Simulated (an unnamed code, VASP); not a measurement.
## ZrN (ZrN strained to the junction's net) in two plane-wave programs

Aim: how closely do two programs agree when they are given the same cell, functional and k mesh? The cell is generated by rule, not measured, and may not be a known phase. The structure shown is the end of the unnamed-code relaxation below.

Main program and level: unnamed code; plane waves, with VASP 6.6.1 beside it; PBE.

### Step 1. The structure

It takes space group I4/mmm (No. 139, tetragonal). The conventional cell has a = 3.217 Å, b = 3.217 Å, c = 4.614 Å, α = 90.00°, β = 90.00°, γ = 90.00°. N has 6 Zr at 2.27 to 2.31 Å nearest. Nearest to Zr lie 6 N at 2.27 to 2.31 Å. Farther neighbours and most contacts between anions are not listed.

Structure file:

```cif
data_structure
_symmetry_space_group_name_H-M 'P 1'
_symmetry_Int_Tables_number 1
_cell_length_a 3.2170
_cell_length_b 3.2170
_cell_length_c 4.6137
_cell_angle_alpha 90.000
_cell_angle_beta 90.000
_cell_angle_gamma 90.000
_cell_volume 47.75
loop_
_atom_site_label
_atom_site_type_symbol
_atom_site_fract_x
_atom_site_fract_y
_atom_site_fract_z
_atom_site_occupancy
N1 N 0.00000 0.00000 0.00000 1
N2 N 0.50000 0.50000 0.50000 1
Zr3 Zr 0.50000 0.50000 0.00000 1
Zr4 Zr 0.00000 0.00000 0.50000 1
```

### Step 2. The unnamed code: relaxation, PBE

The unnamed code runs on its default PAW (the set named soft_2) files.

This run makes the geometry at which the two programs are then compared.

input.yaml

```yaml
crystal:
  lattice:
    - [3.217, 0.0, 0.0]
    - [0.0, 3.217, 0.0]
    - [0.0, 0.0, 4.6353324789]
  atoms:
    - { symbol: "N", position: [0.0, 0.0, 0.0] }
    - { symbol: Zr, position: [0.5, 0.5, 0.0] }
    - { symbol: "N", position: [0.5, 0.5, 0.5] }
    - { symbol: Zr, position: [0.0, 0.0, 0.5] }
kpoints:
  mp_grid: { grid: [10, 10, 7] }
scf:
  occupations: { method: fermi_dirac, width: 0.1 }
  max_iter: 150
hamiltonian:
  xc: pbe
relax:
  f_tol: 0.01
  max_steps: 40
  cell: { fix: [a, b, angles] }
```

On the command line:

```console
dft run input.yaml --threads 4 --pin off --max-ram 16384MiB --backend cpu --events-out ev --progress --plain --runs-dir out
```

Numbers of over 12 decimals in the logs are rounded to 6 here.

What it wrote:

```text
Engine: dft, x86_64-unknown-linux-gnu
Pseudopotentials: kind: paw
Pseudopotential: N, paw, valence charge 5, recommended cutoff 420 eV (normal), N.paw
Pseudopotential: Zr, paw, valence charge 12, recommended cutoff 420 eV (normal), Zr.paw
Functional definition: PBE
  parameter kappa = 0.804
  parameter beta = 0.066725
  exchange = pbe_x(kappa = kappa, mu = beta*pi^2/3)
  correlation = pbe_c(beta = beta)
Crystal: 4 atoms, lattice volume = 47.971 Å³
Basis set: ecut = 420 eV, 935 PW (Γ), exchange–correlation on 48×48×64 points (8 copies of the dense FFT grid, shifted against one another)
Bands: 21, of which v1, the nominal top of the filled ones, is band 17 counted from 1 (16 counted from 0)
Symmetry: 32 space group operations
Space group: I4/mmm (ITA 139), of the structure as read, at distance tolerance 3.6e-5 Å
k-points: 84 of 700
Non-local potential: N, projectors of the file, l = 0: 2, l = 1: 2, l = 2: 1
Non-local potential: Zr, projectors of the file, l = 0: 3, l = 1: 2, l = 2: 2, l = 3: 2
PAW form: soft (Blöchl's): semilocal exchange-correlation on the pseudo side does not see the compensation charge
PAW one-centre angular grid: N, 110 points (default); XC on 64 Gauss nodes
PAW one-centre angular grid: Zr, 590 points (default); XC on 64 Gauss nodes
Initial density: superposition of atomic densities (neutral atoms: chi_scale 0, normalization atom), corrected by the library's trained network
Initial wavefunctions: pseudopotential atomic-orbital guess
Functional: x = pbe(κ = 0.804, μ = 0.219515), c = pbe(β = 0.066725)
SCF iter   1: F=—  HF=-9142.625357 eV  |F-HF|=—  |Δ(HF+E_count)|=         —  Δρ=1.04e-3  dr2=4.52e-4  ethr=1.77e-3  ⟨swp⟩=4.4  Hψ=7342  notcnv=0
preconditioner: auto → Kerker (q_TF=auto, 2.576 Å⁻¹)  [metal: Δε(μ)=0.008 eV  Ē_g=17.378 eV  σ=0.100 eV  W_gap=0.02  n_scr=14 (ndim 8)  ℏωp=29.4 eV  f_vac=0.000  D(μ)=1.40/eV (n_scr^D=6)]
SCF iter   2: F=—  HF=-9142.623961 eV  |F-HF|=—  |Δ(HF+E_count)|=   1.40e-3  Δρ=3.85e-4  dr2=2.34e-5  ethr=1.33e-6  ⟨swp⟩=2.1  Hψ=3855  notcnv=0
SCF iter   3: F=—  HF=-9142.623907 eV  |F-HF|=—  |Δ(HF+E_count)|=   5.40e-5  Δρ=1.86e-4  dr2=6.34e-6  ethr=6.88e-8  ⟨swp⟩=2.5  Hψ=3243  notcnv=0
SCF iter   4: F=—  HF=-9142.623919 eV  |F-HF|=—  |Δ(HF+E_count)|=   1.18e-5  Δρ=3.06e-5  dr2=3.22e-7  ethr=1.86e-8  ⟨swp⟩=3.0  Hψ=3271  notcnv=0
iter 5 did not close the SCF: its close was put off for the readings that it lacked (scf_convergence_deferred on its scf_iter line)
SCF iter   5: F=-9142.623919 eV  HF=-9142.623919 eV  |F-HF|=8.93e-10  |Δ(HF+E_count)|=   4.39e-8  Δρ=9.60e-6  dr2=4.15e-8  ethr=9.48e-10  ⟨swp⟩=2.0  Hψ=2409  notcnv=0
SCF iter   6: F=-9142.623919 eV  HF=-9142.623919 eV  |F-HF|=2.95e-10  |Δ(HF+E_count)|=   9.83e-9  Δρ=1.83e-6  dr2=1.33e-9  ethr=1.22e-10  ⟨swp⟩=2.0  Hψ=5572  notcnv=0
SCF 1 converged in 6 iterations: F = -9142.623919 eV  dr2 = 1.33e-9
  greatest PAW one-centre occupation: 0.996 electrons in one spin orbital (limit 2), on the Zr atom at site 3 (counted from 0), in its partial waves of l = 0
relax step   1: F+E_penalty+E_count = -9142.62391924 eV  Δ(F+E_penalty+E_count) = +0.000e0 eV  max|allowed force component| = 3.860e-29 eV/Å  Δτ_max = 0.0000 Å  P = +3.057 GPa  Ω = 47.971 Å³  fix = [a, b, alpha, beta, gamma]  reactions: a +5.797, b +5.797 GPa  (6 SCF iters, dr2 threshold 1.00e-7 eV, accepted)
[...]
relax step   2: F+E_penalty+E_count = -9142.62619985 eV  Δ(F+E_penalty+E_count) = -2.281e-3 eV  max|allowed force component| = 8.875e-30 eV/Å  Δτ_max = 0.0000 Å  P = +4.503 GPa  Ω = 47.695 Å³  energy of the carried Pulay correction = +6.434e-4 eV  fix = [a, b, alpha, beta, gamma]  reactions: a +6.472, b +6.472 GPa  (5 SCF iters, dr2 threshold 4.00e-7 eV, accepted)
[...]
relax step   3: F+E_penalty+E_count = -9142.62616686 eV  Δ(F+E_penalty+E_count) = +3.299e-5 eV  max|allowed force component| = 5.473e-30 eV/Å  Δτ_max = 0.0000 Å  P = +4.224 GPa  Ω = 47.747 Å³  energy of the carried Pulay correction = +5.216e-4 eV  fix = [a, b, alpha, beta, gamma]  reactions: a +6.344, b +6.344 GPa  (4 SCF iters, dr2 threshold 4.00e-7 eV, accepted)
[...]
relax step   4: F+E_penalty+E_count = -9142.62564650 eV  Δ(F+E_penalty+E_count) = +5.204e-4 eV  max|allowed force component| = 1.262e-29 eV/Å  Δτ_max = 0.0000 Å  P = +4.208 GPa  Ω = 47.747 Å³  fix = [a, b, alpha, beta, gamma]  reactions: a +6.335, b +6.335 GPa  stress off target by 4.83e-2 GPa on what of the cell is left free  SCF on the basis re-selected at this cell (its energy is not comparable with the rows above)  (6 SCF iters)
basis re-selected at this cell: Δ(F+E_penalty+E_count) = +5.204e-4 eV, ΔP = -0.016 GPa vs the last step (what re-selecting the basis moved, of the pressure what is left beyond the Pulay correction that the steps carried, after the strain that the cell walked since its last selection, with what the two solves' SCF thresholds leave and, on support functions, any second-order correction that the steps lacked; it is no m [...]
SCF converged after 6 iterations
Free energy (F): -9142.625646 eV
Harris-Foulkes:  -9142.625646 eV  (|F-HF|=0.00e0)
Internal energy: -9142.580860 eV  (E = F + TS)
E sigma→0 (E₀):  -9142.603253 eV
Entropy (-TS):   -0.044787 eV (-11.197 meV/atom)
Fermi energy:    17.910987 eV
--- Per-component energies (eV) ---
  E_band       = -46.033128
  E_kinetic    = 936.661903
  E_local      = -1235.389968  (includes V_loc(G=0)·N_el)
  E_nonlocal   = 246.417711
  E_hartree    = 372.576940
  E_xc         = -449.021288
  E_vxc        = -542.148698  (∫ρ·V_xc dr)
  E_paw        = -6160.979691  (= ΣΔE_a)
  E_vpaw       = -196.728198  (= ΣTr[D̂ρ^β])
  E_aug_tail   = 0.000235  (compensation charges beyond the density's cutoff)
  E_ewald      = -2852.846702
  E_smearing   = -0.044787  (= −TS)
  E_closure    = 0.000000  (closes the sum)
  Σ components = -9142.625646   (vs F -9142.625646, Δ=0.00e0)
--- Forces (eV/Å), atoms counted from 1 ---
  atom   1  N     -0.00000000     0.00000000     0.00000000
  atom   2  Zr    -0.00000000    -0.00000000     0.00000000
  atom   3  N     -0.00000000     0.00000000     0.00000000
  atom   4  Zr    -0.00000000    -0.00000000     0.00000000
  max |Σ_I F_I| component: 3.40e-29 eV/Å
--- Stress (GPa, compression-positive) ---
        6.335407      -0.000000       0.000000
       -0.000000       6.335407      -0.000000
        0.000000      -0.000000      -0.048263
  P = ⅓ Tr σ = 4.2075 GPa (42.075 kbar)
--- Relaxed structure (3 steps of the walk, 3 accepted, 1 SCFs on fresh bases) ---
  F+E_penalty+E_count = -9142.62564650 eV   max|allowed force component| = 1.262e-29 eV/Å   (the final SCF, on the basis selected at the relaxed cell)
  cell:  # Å, volume = 47.7471 Å³
    - [3.217, 0, 0]
    - [0, 3.217, 0]
    - [0, 0, 4.613654]
  atoms:
    - { symbol: N, position: [0, 0, 0] }
    - { symbol: Zr, position: [0.5, 0.5, 0] }
    - { symbol: N, position: [0.5, 0.5, 0.500000] }
    - { symbol: Zr, position: [0, 0, 0.500000] }
```

The job ended after 6 s (4 threads of Intel Xeon Platinum 8259CL at 2.50GHz (Skylake/Cascade Lake), shared host; peak memory 0.48 GiB).

Reading the cycles: dr2 is the Hartree energy of the density residual (eV), the measure of convergence; HF is the Harris–Foulkes estimate of the energy, which meets the free energy F at convergence.

### Step 3. VASP: single point, PBE

The same cell, functional, mesh and smearing now go to VASP, with its own data sets.

Lines of VASP's logs that name or quote its potential files are left out.

INCAR

```
SYSTEM = ZrN
PREC = Accurate
ENCUT = 600
EDIFF = 1E-06
NELM = 120
ISMEAR = -1
SIGMA = 0.1
LREAL = .FALSE.
ALGO = Normal
GGA = PE
NBANDS = 23
LASPH = .TRUE.
LORBIT = 11
LWAVE = .FALSE.
LCHARG = .FALSE.
ISIF = 2
GGA_COMPAT = .FALSE.
```

POSCAR

```
ZrN
1.0
    3.2170000000      0.0000000000      0.0000000000
    0.0000000000      3.2170000000      0.0000000000
    0.0000000000      0.0000000000      4.6136537622
N Zr
2 2
Direct
    0.0000000000      0.0000000000      0.0000000000
    0.5000000000      0.5000000000      0.5000000000
    0.5000000000      0.5000000000      0.0000000000
    0.0000000000      0.0000000000      0.5000000000
```

KPOINTS

```
Automatic mesh
0
Gamma
10 10 7
0 0 0
```

PAW data sets: N and Zr_sv (PBE family, release 64).

On the command line:

```console
mpirun -np 1 vasp_std
```

What it wrote:

```text
[banner, memory and clock lines left out]
running    1 mpi-ranks, on    1 nodes
 distrk:  each k-point on    1 cores,    1 groups
 distr:  one band on    1 cores,    1 groups

 POSCAR found type information on POSCAR N Zr
 POSCAR found :  2 types and       4 ions
 LDA part: xc-table for (Slater+PW92), standard interpolation
 POSCAR, INCAR and KPOINTS ok, starting setup
 FFT: planning ... GRIDC
 FFT: planning ... GRID_SOFT
 FFT: planning ... GRID
 WAVECAR not read
 entering main loop
       N       E                     dE             d eps       ncg     rms          rms(c)
DAV:   1     0.320035489886E+03    0.32004E+03   -0.20420E+04  3864   0.170E+03
DAV:   2    -0.218795571752E+02   -0.34192E+03   -0.32877E+03  4525   0.449E+02
DAV:   3    -0.464018979869E+02   -0.24522E+02   -0.24304E+02  6500   0.108E+02
DAV:   4    -0.476427605975E+02   -0.12409E+01   -0.12395E+01  5142   0.203E+01
DAV:   5    -0.476677462971E+02   -0.24986E-01   -0.24983E-01  5745   0.256E+00    0.314E+01
DAV:   6    -0.408516308746E+02    0.68161E+01   -0.36494E+01  4570   0.364E+01    0.129E+01
DAV:   7    -0.407833257351E+02    0.68305E-01   -0.30174E+00  5773   0.929E+00    0.865E+00
DAV:   8    -0.407620700850E+02    0.21256E-01   -0.35801E-01  4759   0.430E+00    0.138E+00
DAV:   9    -0.407471543768E+02    0.14916E-01   -0.10146E-01  5357   0.160E+00    0.607E-01
DAV:  10    -0.407471533926E+02    0.98419E-06   -0.88772E-03  4619   0.739E-01    0.145E-01
DAV:  11    -0.407472007725E+02   -0.47380E-04   -0.39698E-04  6016   0.161E-01    0.181E-02
DAV:  12    -0.407471917789E+02    0.89936E-05   -0.11236E-05  4836   0.293E-02    0.849E-03
DAV:  13    -0.407471914333E+02    0.34555E-06   -0.12030E-06  3515   0.922E-03
   1 F= -.40747191E+02 E0= -.40724810E+02  d E =-.447630E-01
```

From OUTCAR (step 3):

```text
ion  position               nearest neighbor table
   1  0.000  0.000  0.000-   3 2.27   3 2.27   3 2.27   3 2.27   4 2.31   4 2.31
   2  0.500  0.500  0.500-   4 2.27   4 2.27   4 2.27   4 2.27   3 2.31   3 2.31
   3  0.500  0.500  0.000-   1 2.27   1 2.27   1 2.27   1 2.27   2 2.31   2 2.31   4 3.24   4 3.24
                             4 3.24   4 3.24   4 3.24   4 3.24   4 3.24   4 3.24
   4  0.000  0.000  0.500-   2 2.27   2 2.27   2 2.27   2 2.27   1 2.31   1 2.31   3 3.24   3 3.24
                             3 3.24   3 3.24   3 3.24   3 3.24   3 3.24   3 3.24

  LATTYP: Found a simple tetragonal cell.
 ALAT       =     3.2170000000
 C/A-ratio  =     1.4341478900

 Subroutine GETGRP returns: Found 16 space group operations
 (whereof 16 operations were pure point group operations)

The static configuration has the point symmetry D_4h.

 Found     84 irreducible k-points:

   k-points           NKPTS =     84   k-points in BZ     NKDIM =     84   number of bands    NBANDS=     23

   dimension x,y,z NGX =    28 NGY =   28 NGZ =   40
   dimension x,y,z NGXF=    56 NGYF=   56 NGZF=   80

   ENCUT  =  600.0 eV  44.10 Ry    6.64 a.u.   6.43  6.43  9.21*2*pi/ulx,y,z

   NELECT =      34.0000    total number of electrons

 k-points in reciprocal lattice and weights: Automatic mesh
   0.00000000  0.00000000  0.00000000       0.001
   0.10000000  0.00000000  0.00000000       0.006
   0.20000000  0.00000000  0.00000000       0.006
   0.30000000  0.00000000  0.00000000       0.006
   0.40000000  0.00000000  0.00000000       0.006
   0.50000000  0.00000000  0.00000000       0.003
   0.10000000  0.10000000  0.00000000       0.006
   0.20000000  0.10000000  0.00000000       0.011
   0.30000000  0.10000000  0.00000000       0.011
[...]
0.50000000  0.40000000  0.42857143       0.011
   0.50000000  0.50000000  0.42857143       0.003

 average (electrostatic) potential at core
       1 -57.4591       2 -57.4591       3 -72.1742       4 -72.1742

 E-fermi :  12.1451

 k-point     1 :       0.0000    0.0000    0.0000
  band No.  band energies     occupation
    ...
     16       9.4366      2.00000
     17       9.4366      2.00000
     18      11.5915      1.99215
     19      11.7376      1.96659
     20      11.7376      1.96659
     21      13.5695      0.00000
     22      13.7847      0.00000
     23      15.0938      0.00000

 k-point     2 :       0.1000    0.0000    0.0000
  band No.  band energies     occupation
    ...
     16       9.1454      2.00000
     17       9.6593      2.00000
     18      11.8366      1.91256
     19      11.8576      1.89322
     20      12.0022      1.61342
     21      13.7533      0.00000
     22      14.4726      0.00000
     23      15.5706      0.00000

 k-point     3 :       0.2000    0.0000    0.0000
  band No.  band energies     occupation
    ...
     15       8.0847      2.00000
     16       8.6220      2.00000
     17      10.7508      2.00000
     18      12.1291      1.07981
     19      12.1679      0.88639
     20      12.8962      0.00109
     21      14.1223      0.00000
     22      15.9187      0.00000
     23      15.9794      0.00000

  Total        1.9351347      1.9351347      0.0235009      0.0000000      0.0000000     -0.0000000
  in kB       64.9343742     64.9343742      0.7885839      0.0000000      0.0000000     -0.0000000
  external PRESSURE =      43.5524441 kB  Pullay stress =       0.0000000 kB

  energy-cutoff  :      600.00
  volume of cell :       47.75
      direct lattice vectors                 reciprocal lattice vectors
     3.217000000  0.000000000  0.000000000     0.310848617  0.000000000  0.000000000
     0.000000000  3.217000000  0.000000000     0.000000000  0.310848617  0.000000000
     0.000000000  0.000000000  4.613653762     0.000000000  0.000000000  0.216747951

 POSITION                                       TOTAL-FORCE (eV/Angst)
 -----------------------------------------------------------------------------------
      0.00000      0.00000      0.00000         0.000000      0.000000      0.000000
      1.60850      1.60850      2.30683        -0.000000     -0.000000      0.000000
      1.60850      1.60850      0.00000         0.000000      0.000000     -0.000000
      0.00000      0.00000      2.30683         0.000000      0.000000      0.000000
 -----------------------------------------------------------------------------------
    total drift:                                0.000000      0.000000      0.000000

  FREE ENERGIE OF THE ION-ELECTRON SYSTEM (eV)
  ---------------------------------------------------
  free  energy   TOTEN  =       -40.7471914333 eV

  energy  without entropy=      -40.7024284477  energy(sigma->0) =      -40.72480994

 total charge
# of ion       s       p       d       tot
------------------------------------------
    1        1.241   2.472   0.000   3.713
    2        1.241   2.472   0.000   3.713
    3        2.162   6.034   1.685   9.881
    4        2.162   6.034   1.685   9.881
--------------------------------------------------
tot          6.805  17.012   3.371  27.188

[... 3 further parts left out ...]
```

The run ends at a pressure of 4.36 GPa.

### Step 4. Comparison

Known differences besides the potentials themselves: the cutoff is 420 eV in the unnamed code and 600 eV in VASP; the unnamed code's pressure holds a Pulay correction, VASP's none. Total energies have different zeros and are not compared.

Compared:

```
      quantity  unnamed  VASP  difference
pressure (GPa)    4.21  4.36       -0.15
```

### Step 5. What came out

| Property | Result |
| --- | --- |
| difference in pressure (single point, PBE) | -0.15 GPa |

What this shows: The difference in pressure is -0.15 GPa (single point, PBE), within the 1 GPa picked in this series as the mark of a large difference. Such differences can come from data sets, numerical settings and the points named under the comparisons, not from the functional's error against experiment.

[Lines on the potential files, build, host, timing and source positions are cut from VASP's logs without a mark.]

[Logs are printed without paths, hosts, clocks, repeated set-up lines and the standing remarks that a program may print on its own settings, such as how far it seeks lower states.]

[Hosts, paths, dates, database ids (printed as entryN), source tags and the programs' standing remarks are cut or masked in the printed files.]

[VASP runs that did not converge can be left out without a line of their own.]
